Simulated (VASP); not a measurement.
Output of a VASP run:

**OSZICAR**
```
       N       E                     dE             d eps       ncg     rms          rms(c)
DAV:   1     0.733019576803E+03    0.73302E+03   -0.21589E+04  1216   0.102E+03
DAV:   2     0.628138447394E+02   -0.67021E+03   -0.66023E+03  1472   0.447E+02
DAV:   3    -0.432711224317E+02   -0.10608E+03   -0.10139E+03  1786   0.150E+02
DAV:   4    -0.485319808512E+02   -0.52609E+01   -0.52372E+01  1656   0.393E+01
DAV:   5    -0.487108781154E+02   -0.17890E+00   -0.17845E+00  1672   0.840E+00    0.144E+01
DAV:   6    -0.442211443912E+02    0.44897E+01   -0.13522E+01  1696   0.302E+01    0.775E+00
DAV:   7    -0.439791921503E+02    0.24195E+00   -0.10542E+00  1808   0.744E+00    0.341E+00
DAV:   8    -0.439410830026E+02    0.38109E-01   -0.29168E-01  1568   0.358E+00    0.886E-01
DAV:   9    -0.439301719210E+02    0.10911E-01   -0.11836E-01  1680   0.290E+00    0.670E-01
DAV:  10    -0.439292449286E+02    0.92699E-03   -0.16930E-02  1656   0.125E+00    0.436E-01
DAV:  11    -0.439285197587E+02    0.72517E-03   -0.26532E-03  1800   0.422E-01    0.124E-01
DAV:  12    -0.439285490970E+02   -0.29338E-04   -0.89412E-04  1648   0.198E-01    0.764E-02
DAV:  13    -0.439285028210E+02    0.46276E-04   -0.27198E-04  1642   0.149E-01    0.161E-02
DAV:  14    -0.439285055713E+02   -0.27503E-05   -0.15307E-05  1496   0.228E-02    0.325E-02
DAV:  15    -0.439285046849E+02    0.88646E-06   -0.14241E-06   736   0.985E-03
   1 F= -.43928505E+02 E0= -.43928505E+02  d E =-.417199E-13
```

**OUTCAR**
```
------------------------ aborting loop because EDIFF is reached ----------------------------------------
  FORCE on cell =-STRESS in cart. coord.  units (eV):
  Direction    XX          YY          ZZ          XY          YZ          ZX
  --------------------------------------------------------------------------------------
  Total       -4.7340618     -4.7340612     -4.1580804     -0.0000000      0.0000000      0.0000000
  in kB      -35.0513078    -35.0513037    -30.7867037     -0.0000001      0.0000000      0.0000000
  external PRESSURE =     -33.6297717 kB  Pullay stress =       0.0000000 kB
  volume of cell :      216.39
      direct lattice vectors                 reciprocal lattice vectors
     3.204360000  1.850038000  6.083690000     0.156037399  0.090088240  0.054791308
    -3.204360000  1.850038000  6.083690000    -0.156037399  0.090088240  0.054791308
     0.000000000 -3.700076000  6.083690000     0.000000000 -0.180176479  0.054791308
 POSITION                                       TOTAL-FORCE (eV/Angst)
 -----------------------------------------------------------------------------------
      0.00000      0.00000      6.08345        -0.000000      0.000000      0.000984
      0.00000      0.00000     12.16762        -0.000000      0.000000     -0.000984
      0.90084      1.85054      7.49888        -0.216226     -0.003729     -0.272594
     -0.90084     -1.85054     10.75219         0.216226      0.003729      0.272594
     -2.05303     -0.14512      7.49888         0.111343     -0.185392     -0.272594
      2.05303      0.14512     10.75219        -0.111343      0.185392      0.272594
      1.15219     -1.70542      7.49888         0.104883      0.189122     -0.272594
     -1.15219      1.70542     10.75219        -0.104883     -0.189122      0.272594
 -----------------------------------------------------------------------------------
    total drift:                                0.000000     -0.000000      0.000000
  FREE ENERGIE OF THE ION-ELECTRON SYSTEM (eV)
  ---------------------------------------------------
  free  energy   TOTEN  =       -43.9285046849 eV

  energy  without entropy=      -43.9285046849  energy(sigma->0) =      -43.92850468
```
(Selected blocks of OUTCAR.)

**POSCAR**
```
ScCl3
1
    3.2043600000     1.8500380000     6.0836900000
   -3.2043600000     1.8500380000     6.0836900000
    0.0000000000    -3.7000760000     6.0836900000
Sc Cl
2 6
Direct
  0.3333200000   0.3333200000   0.3333200000
  0.6666800000   0.6666800000   0.6666800000
  0.7181500000   0.4370200000   0.0774500000
  0.2818500000   0.5629800000   0.9225500000
  0.0774500000   0.7181500000   0.4370200000
  0.9225500000   0.2818500000   0.5629800000
  0.4370200000   0.0774500000   0.7181500000
  0.5629800000   0.9225500000   0.2818500000
```

Task: Reconstruct the remaining input files.

Result: One answer among several that fit: the input of the run itself, LDA (Ceperley-Alder, Perdew-Zunger), plane waves, VASP's LDA PAW potentials (set 64).

INCAR:
```
! general
SYSTEM  = ScCl3
PREC    = Accurate
ENCUT   = 300   ! plane-wave cut-off (eV)
LREAL   = .FALSE.   ! projection in real space or not
LASPH   = .TRUE.

! electronic loop
EDIFF   = 1E-6   ! SCF stop (eV)
NELM    = 100   ! most electronic steps
ALGO    = Normal
LMAXMIX = 4   ! l cut-off of mixed one-centre charges

! smearing
ISMEAR  = -1
SIGMA   = 0.02

! ions
ISIF    = 2   ! forces and stress, cell fixed

! output
LWAVE   = .FALSE.
LCHARG  = .FALSE.
```

**KPOINTS**
```
kpoints
0
G
4 4 4
```

POTCAR, in this order: Sc_sv Cl (LDA.64 set). Program: vasp_std.

At this cut-off the stress carries a Pulay error, which pulls relaxed volumes low.

The structure comes from a computed database's ScCl3 entry (R-3); how it stands against other phases isn't given here. The cell was not relaxed at this level. The run is one of a series of settings (GGA removed, POTCAR Sc_sv Cl (LDA.64 set) against the base run), some of them coarse on purpose.
